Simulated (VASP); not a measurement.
All values below come from PBEsol GGA, VASP's PBE PAW potentials (set 64) (plane waves; VASP).

Gaps are without spin-orbit coupling.

```yaml
volume_per_atom: 17.36 Å^3/atom
band gap (over mesh and band path): 0.49 eV
smallest direct gap (over mesh and band path): 0.81 eV
```

Task: Which relaxed crystal gives these values?
(A) AlN, F-43m (216)
(B) CaHI, P4/nmm (129)
(C) Cl, Cmce (64)
(D) CrAgS2, R3m (160)

Result: D, CrAgS2, R3m (160), computed with ferromagnetic order (the real crystal is antiferromagnetic at low temperature, and its gaps can differ)
